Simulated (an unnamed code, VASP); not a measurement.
**PdAu3 in VASP and in the unnamed code**

```
CELL_PARAMETERS angstrom
3.99561 0.00000 0.00000
0.00000 3.99561 0.00000
0.00000 0.00000 3.99561
ATOMIC_POSITIONS crystal
Pd 0.00000 0.00000 0.00000
Au 0.00000 0.50000 0.50000
Au 0.50000 0.00000 0.50000
Au 0.50000 0.50000 0.00000
```

The cell was built by a generator and needn't be a form met in nature.

Alike in both runs: functional LDA; k mesh 5 × 5 × 5; no spin polarisation.

The unnamed code relaxed the structure, and its values are those at the end. VASP's run is a single point on that final structure, the one shown.

|  | VASP | unnamed code |
| --- | --- | --- |
| version | VASP 6.6.1 | unnamed code |
| potentials or method | VASP PAW LDA potentials, release 64 (Pd, Au) | PAW plane waves |
| plane-wave cutoff (eV) | 520 | 420 |
| occupations | tetrahedron | tetrahedron-uncorrected |
| valence electrons in the cell | 43 | 75 |

The unnamed code gave:

```
gap on the k mesh at the Fermi level (eV) : none
pressure (GPa)                            : 0.0
```

Task: What did VASP give for the same quantities?

Result: gap on the k mesh at the Fermi level (eV): none; pressure (GPa): -0.2.

A gap of «none» marks a metal or a gap that the smearing closes. The two sets of potentials don't hold the same shells in valence. The unnamed code warned: «band_table_not_solved_further».

Caveats: tetrahedron occupations give inexact forces and stress in metals. The runs have no spin-orbit coupling, so splittings on Au are missing.

Time and hardware:

|  | VASP | unnamed code |
| --- | --- | --- |
| wall time | not given | 6.8 s |
| run on | 1 core | 1 thread |
| processor | Intel Xeon Platinum 8488C (Sapphire Rapids) | Arm Neoverse V1 |
| launch command | `mpirun -np 1 vasp_std > vasp.out` | `dft run input.yaml --threads 1 --pin off --max-ram 2560MiB --backend cpu --events-out ev --progress --plain --runs-dir out` |

Each run was timed once on a shared host, so it is rough. The unnamed code's time covers its whole relaxation, of 4 steps. The unnamed code was a development build. These times show the scale of the cost.
